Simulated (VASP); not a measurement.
# SmS (Fm-3m) in VASP: single point with PBEsol

Aim: the single point of SmS with PBEsol.

Everything below comes from runs of VASP 6.6.1. Logs are shortened: lines on timing, memory, paths and dates and some standing lists are left out, and cuts for length are marked.

## 1. The cell of the first run

Symmetry: Fm-3m, No. 225, cubic system. Conventional cell: a = 5.691 Å, b = 5.691 Å, c = 5.691 Å, α = 90.00°, β = 90.00°, γ = 90.00°. Within 3.7 Å of Sm (site symmetry m-3m) lie 6 S at 2.85 Å. S (site symmetry m-3m) has 6 Sm at 2.85 Å within 3.7 Å.

## 2. Single point, PBEsol, collinear spin, ferromagnetic start

Contents of INCAR:

```
SYSTEM = SmS
PREC     = Accurate       ! precision mode
ENCUT    = 520            ! plane-wave cutoff, eV
EDIFF    = 1E-7           ! SCF threshold, eV
ISMEAR   = 0              ! smearing method
SIGMA    = 0.05           ! smearing width, eV
LREAL    = .FALSE.        ! projectors in reciprocal space
LASPH    = .TRUE.         ! aspherical terms in the spheres
NELM     = 150            ! most SCF steps
ALGO     = Normal         ! electronic algorithm
ISIF     = 2              ! what is computed and relaxed
LWAVE    = .FALSE.        ! write WAVECAR
LCHARG   = .FALSE.        ! write CHGCAR
ISPIN    = 2              ! spin polarisation
MAGMOM   = 6.12 0         ! initial moments
LORBIT   = 11             ! projections on sites
LMAXMIX  = 6              ! l up to which the mixer works
GGA      = PS             ! functional
NBANDS   = 22             ! bands
```

Contents of KPOINTS:

```
Automatic mesh
0
G
  10 10 10
  0 0 0
```

Contents of POSCAR:

```
SmS
1.0
    2.0120614785      1.1616642362      3.2856587060
   -2.0120614785      1.1616642362      3.2856587060
    0.0000000000     -2.3233284725      3.2856587060
Sm S
1 1
Direct
    0.5000000000      0.5000000000      0.5000000000
    0.0000000000      0.0000000000      0.0000000000
```

Potentials or basis: VASP PAW PBE potentials, release 64 (Sm, S).

On the command line:

```console
$ cat potpaw_PBE.64/Sm/POTCAR potpaw_PBE.64/S/POTCAR > POTCAR
$ mpirun -np 1 vasp_std > vasp.out
```

OUTCAR:

```text
SYSTEM = SmS
   PREC = Accurate
   ENCUT = 520
   EDIFF = 1E-7
   ISMEAR = 0
   LREAL = .FALSE.
   LASPH = .TRUE.
   NELM = 150
   ISIF = 2
   ISPIN = 2
   LORBIT = 11
   GGA = PS

 ion  position               nearest neighbor table
   1  0.500  0.500  0.500-   2 2.85   2 2.85   2 2.85   2 2.85   2 2.85   2 2.85
   2  0.000  0.000  0.000-   1 2.85   1 2.85   1 2.85   1 2.85   1 2.85   1 2.85

  LATTYP: Found a face centered cubic cell.
 ALAT       =     5.6909416309

  Lattice vectors:

 A1 = (   2.0120614785,   1.1616642362,   3.2856587060)
 A2 = (  -2.0120614785,   1.1616642362,   3.2856587060)
 A3 = (   0.0000000000,  -2.3233284725,   3.2856587060)

Analysis of symmetry for initial positions (statically):
=====================================================================
 Subroutine PRICEL returns:
 Original cell was already a primitive cell.

 Routine SETGRP: Setting up the symmetry group for a
 face centered cubic supercell.

 Subroutine GETGRP returns: Found 48 space group operations
 (whereof 48 operations were pure point group operations)
 out of a pool of 48 trial point group operations.

The static configuration has the point symmetry O_h .

Analysis of symmetry for dynamics (positions and initial velocities):
=====================================================================
 Subroutine PRICEL returns:
 Original cell was already a primitive cell.

 Routine SETGRP: Setting up the symmetry group for a
 face centered cubic supercell.

 Subroutine GETGRP returns: Found 48 space group operations
 (whereof 48 operations were pure point group operations)
 out of a pool of 48 trial point group operations.

The dynamic configuration has the point symmetry O_h .

Analysis of structural, dynamic, and magnetic symmetry:
=====================================================================
 Subroutine PRICEL returns:
 Original cell was already a primitive cell.

 Routine SETGRP: Setting up the symmetry group for a
 face centered cubic supercell.

 Subroutine GETGRP returns: Found 48 space group operations
 (whereof 48 operations were pure point group operations)
 out of a pool of 48 trial point group operations.

The overall configuration has the point symmetry O_h .

 Subroutine INISYM returns: Found 48 space group operations
 (whereof 48 operations are pure point group operations),
 and found     1 'primitive' translations

----------------------------------------------------------------------------------------

                                     Primitive cell

  volume of cell :      46.0782

  direct lattice vectors                    reciprocal lattice vectors
     2.012061479  1.161664236  3.285658706     0.248501353  0.143472323  0.101450991
    -2.012061479  1.161664236  3.285658706    -0.248501353  0.143472323  0.101450991
     0.000000000 -2.323328473  3.285658706     0.000000000 -0.286944646  0.101450991

  length of vectors
     4.024103419  4.024103419  4.024103419     0.304351004  0.304351004  0.304351004

  position of ions in fractional coordinates (direct lattice)
     0.500000000  0.500000000  0.500000000
     0.000000000  0.000000000  0.000000000

  ion indices of the primitive-cell ions
   primitive index   ion index
                 1           1
                 2           2

----------------------------------------------------------------------------------------

 KPOINTS: Automatic mesh

Automatic generation of k-mesh.
 Grid dimensions read from file:
 generate k-points for:   10   10   10

 Generating k-lattice:

  Cartesian coordinates                     Fractional coordinates (reciprocal lattice)
     0.024850135  0.014347232  0.010145099     0.100000000  0.000000000  0.000000000
    -0.024850135  0.014347232  0.010145099     0.000000000  0.100000000  0.000000000
     0.000000000 -0.028694465  0.010145099    -0.000000000 -0.000000000  0.100000000

  Length of vectors
     0.030435100  0.030435100  0.030435100

  Shift w.r.t. Gamma in fractional coordinates (k-lattice)
     0.000000000  0.000000000  0.000000000

 Subroutine IBZKPT returns following result:
 ===========================================

 Found     47 irreducible k-points:

 Following reciprocal coordinates:
            Coordinates               Weight
  0.000000  0.000000  0.000000      1.000000
  0.100000 -0.000000  0.000000      8.000000
  0.200000 -0.000000  0.000000      8.000000
  0.300000 -0.000000 -0.000000      8.000000
  0.400000 -0.000000  0.000000      8.000000
  0.500000 -0.000000  0.000000      4.000000
[... 16 lines left out ...]
  0.300000  0.300000 -0.000000      6.000000
  0.400000  0.300000 -0.000000     24.000000
 [... further k-points ...]
   k-points           NKPTS =     47   k-points in BZ     NKDIM =     47   number of bands    NBANDS=     22
   number of dos      NEDOS =    301   number of ions     NIONS =      2
   total plane-waves  NPLWV =  27000
   dimension x,y,z NGX =    30 NGY =   30 NGZ =   30
   dimension x,y,z NGXF=    60 NGYF=   60 NGZF=   60
   ions per type =               1   1
   NGX,Y,Z   is equivalent  to a cutoff of  12.39, 12.39, 12.39 a.u.
   NGXF,Y,Z  is equivalent  to a cutoff of  24.79, 24.79, 24.79 a.u.
 SYSTEM =  SmS
   PREC   = accura    normal or accurate (medium, high low for compatibility)
   ISTART =      0    job   : 0-new  1-cont  2-samecut
   ICHARG =      2    charge: 1-file 2-atom 10-const
   ISPIN  =      2    spin polarized calculation?
   LNONCOLLINEAR =      F non collinear calculations
   LSORBIT =      F    spin-orbit coupling
   LASPH  =      T    aspherical Exc in radial PAW
   ENCUT  =  520.0 eV  38.22 Ry    6.18 a.u.   7.48  7.48  7.48*2*pi/ulx,y,z
   NELM   =    150;   NELMIN=  2; NELMDL= -5     # of ELM steps
   EDIFF  = 0.1E-06   stopping-criterion for ELM
   LREAL  =      F    real-space projection
   EDIFFG = 0.1E-05   stopping-criterion for IOM
   NSW    =      0    number of steps for IOM
   IBRION =     -1    ionic relax: 0-MD 1-quasi-New 2-CG
   NFREE  =      0    steps in history (QN), initial steepest desc. (CG)
   ISIF   =      2    stress and relaxation
   ISYM   =      2    0-nonsym 1-usesym 2-fastsym
   POTIM  = 0.5000    time-step for ionic-motion
   TEBEG  =    0.0;   TEEND  =   0.0 temperature during run
   PSTRESS=    0.0 pullay stress
   NELECT =      22.0000    total number of electrons
   NUPDOWN=      -1.0000    fix difference up-down
   EMIN   =  10.00;   EMAX   =-10.00  energy-range for DOS
   EFERMI =   0.00;   METHOD = LEGACY
   ISMEAR =     0;   SIGMA  =   0.05  broadening in eV -4-tet -1-fermi 0-gaus
   EFERMI_NEDOS =   21; number of points for ismear=-14 and -15
   IALGO  =     38    algorithm
   IMIX   =      4    mixing-type and parameters
     AMIX     =   0.40;   BMIX     =  1.00
     AMIX_MAG =   1.60;   BMIX_MAG =  1.00
  volume/ion in A,a.u.               =      23.04       155.48
  Fermi-wavevector in a.u.,A,eV,Ry     =   1.279530  2.417961 22.275424  1.637197
  Thomas-Fermi vector in A             =   2.412010
   LORBIT       =     11    0 simple, 1 ext, 2 COOP (PROOUT), +10 PAW based schemes
   GGA     = PS    functional components
   LHFCALC =     F    Hartree Fock is set to
   AEXX    =    0.0000 exact exchange contribution
   IVDW    =     0    specifies the selected vdW correction
   LEPSILON=     F    determine dielectric tensor
   LRPA    =     F    only Hartree local field effects (RPA)
 spin polarized calculation
 Gauss-broadening in eV      SIGMA  =   0.05
  energy-cutoff  :      520.00
  volume of cell :       46.08
 maximum number of plane-waves:      1266
 NGX is ok and might be reduce to    30
   NGX = 15   NGY = 15   NGZ = 15

 number of electron      22.0000007 magnetization       5.8289129

 Free energy of the ion-electron system (eV)
  ---------------------------------------------------
  ext. energy  EPLUGINS =         0.00000000
  ---------------------------------------------------
  free energy    TOTEN  =       -18.50155826 eV

  energy without entropy =      -18.48439820  energy(sigma->0) =      -18.49297823

 E-fermi :   5.0744     XC(G=0): -10.5529

 val. band max:        5.0639266615   @ k =  -0.2000   0.1000   0.0000
 cond. band min:       5.0770432292   @ k =   0.4000  -0.0000   0.0000
 fundamental gap:      0.0131165677
 Fermi energy:         5.0744119832

 spin component 1

 k-point     1 :       0.0000    0.0000    0.0000
  band No.  band energies     occupation
      1     -34.8108      1.00000
      2     -14.2992      1.00000
      3     -14.2991      1.00000
      4     -14.2991      1.00000
      5      -8.6670      1.00000
      6       2.2783      1.00000
[... 14 lines left out ...]
     21       6.9204      0.00000
     22      12.7470      0.00000
[... 552 lines left out ...]
  band No.  band energies     occupation
      1     -34.7761      1.00000
      2     -14.7174      1.00000
      3     -14.4509      1.00000
      4     -14.4333      1.00000
      5      -8.0373      1.00000
      6       0.5160      1.00000
[... 14 lines left out ...]
     21      12.0182      0.00000
     22      13.0323      0.00000

 [... further k-points ...]

 spin component 2

 k-point     1 :       0.0000    0.0000    0.0000
  band No.  band energies     occupation
      1     -32.2706      1.00000
      2     -12.4003      1.00000
      3     -12.4002      1.00000
      4     -12.4002      1.00000
      5      -8.6257      1.00000
      6       2.4995      1.00000
[... 14 lines left out ...]
     21       9.1630      0.00000
     22      13.7481      0.00000
[... 552 lines left out ...]
  band No.  band energies     occupation
      1     -32.2255      1.00000
      2     -12.9628      1.00000
      3     -12.5907      1.00000
      4     -12.5671      1.00000
      5      -7.9724      1.00000
      6       0.8032      1.00000
[... 14 lines left out ...]
     21      12.7835      0.00000
     22      13.7564      0.00000

 [... further k-points ...]

------------------------ aborting loop because EDIFF is reached ----------------------------------------

  FORCE on cell =-STRESS in cart. coord.  units (eV):
  Direction    XX          YY          ZZ          XY          YZ          ZX
  --------------------------------------------------------------------------------------
  -------------------------------------------------------------------------------------
  Total       -0.0475811     -0.0475811     -0.0475804      0.0000000      0.0000000      0.0000000
  in kB       -1.6544354     -1.6544354     -1.6544113      0.0000000      0.0000000      0.0000000
  external PRESSURE =      -1.6544273 kB  Pullay stress =       0.0000000 kB

 VOLUME and BASIS-vectors are now :
 -----------------------------------------------------------------------------
  energy-cutoff  :      520.00
  volume of cell :       46.08
      direct lattice vectors                 reciprocal lattice vectors
     2.012061479  1.161664236  3.285658706     0.248501353  0.143472323  0.101450991
    -2.012061479  1.161664236  3.285658706    -0.248501353  0.143472323  0.101450991
     0.000000000 -2.323328473  3.285658706     0.000000000 -0.286944646  0.101450991

 POSITION                                       TOTAL-FORCE (eV/Angst)
 -----------------------------------------------------------------------------------
      0.00000     -0.00000      4.92849        -0.000000      0.000000      0.000000
      0.00000      0.00000      0.00000         0.000000     -0.000000     -0.000000
 -----------------------------------------------------------------------------------
    total drift:                               -0.000000      0.000000      0.000000

  FREE ENERGIE OF THE ION-ELECTRON SYSTEM (eV)
  ---------------------------------------------------
  free  energy   TOTEN  =       -18.5015582625 eV

  energy  without entropy=      -18.4843982003  energy(sigma->0) =      -18.49297823

 total charge

# of ion       s       p       d       f       tot
--------------------------------------------------
    1        2.019   5.654   0.439   5.507  13.619
    2        1.314   2.435   0.000   0.000   3.750
--------------------------------------------------
tot          3.333   8.089   0.439   5.507  17.369

 magnetization (x)

# of ion       s       p       d       f       tot
--------------------------------------------------
    1       -0.015  -0.083   0.103   5.452   5.458
    2       -0.009  -0.074   0.000   0.000  -0.082
--------------------------------------------------
tot         -0.024  -0.156   0.103   5.452   5.376
```

It took 3.5 min on 1 thread of Intel Xeon 8259CL, shared host; peak memory 0.26 GiB.

What came out:

* Free energy: -18.5016 eV
* Pressure: -0.2 GPa
* Net moment: 5.83 μB per cell
* Site moments: Sm +5.46; S -0.08 μB
* Valence electrons inside the program's atomic spheres: Sm 13.62; S 3.75

Caveat: the magnetic or orbital state may not be the lowest; the PAW data sets were made with another functional, which shifts forces and pressure a little; spin-orbit coupling is left out, which moves the levels of the heavy elements; semilocal functionals describe open f shells poorly, which spoils levels, moments and volumes.
